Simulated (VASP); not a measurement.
All values below come from vdW-DF-cx, VASP's PBE PAW potentials (set 64) (plane waves; VASP 6.6.1).

VASP ran on this input.

**POSCAR**
```
Cu3Au
1
    3.7311411608     0.0000000000    -0.0000000000
    0.0000000000     3.7311411608     0.0000000000
    0.0000000000     0.0000000000     3.7311411608
Cu Au
3 1
Direct
  0.0000000000   0.5000000000   0.5000000000
  0.5000000000   0.0000000000   0.5000000000
  0.5000000000   0.5000000000   0.0000000000
  0.0000000000   0.0000000000   0.0000000000
```

### KPOINTS
```
Automatic mesh
0
Gamma
9 9 9
0 0 0
```

INCAR:
```
# general
SYSTEM   = Cu3Au
PREC     = Accurate
ENCUT    = 520
LREAL    = .FALSE.
LASPH    = .TRUE.

# electronic loop
EDIFF    = 1E-7
NELM     = 100
ALGO     = Normal
LMAXMIX  = 6

# smearing
ISMEAR   = -5

# functional
GGA      = CX
LUSE_VDW = .TRUE.
AGGAC    = 0.0

# ions
ISIF     = 2

# output
LWAVE    = .FALSE.
LCHARG   = .TRUE.
LORBIT   = 11
NEDOS    = 601
```

POTCAR, in this order: Cu Au (PBE.64 set). Program: vasp_std.

Task: What will the output report for the number of irreducible k-points (NKPTS), largest plane-wave count, number of space-group operations, FFT grid (NGX, NGY, NGZ)?

Result: 
```
Item                                          Result
--------------------------------------  ------------
number of irreducible k-points (NKPTS)            35
largest plane-wave count                        1414
number of space-group operations                  48
FFT grid (NGX, NGY, NGZ)                28 × 28 × 28
```

The compound is Cu3Au in the L1_2 structure. It was relaxed first.
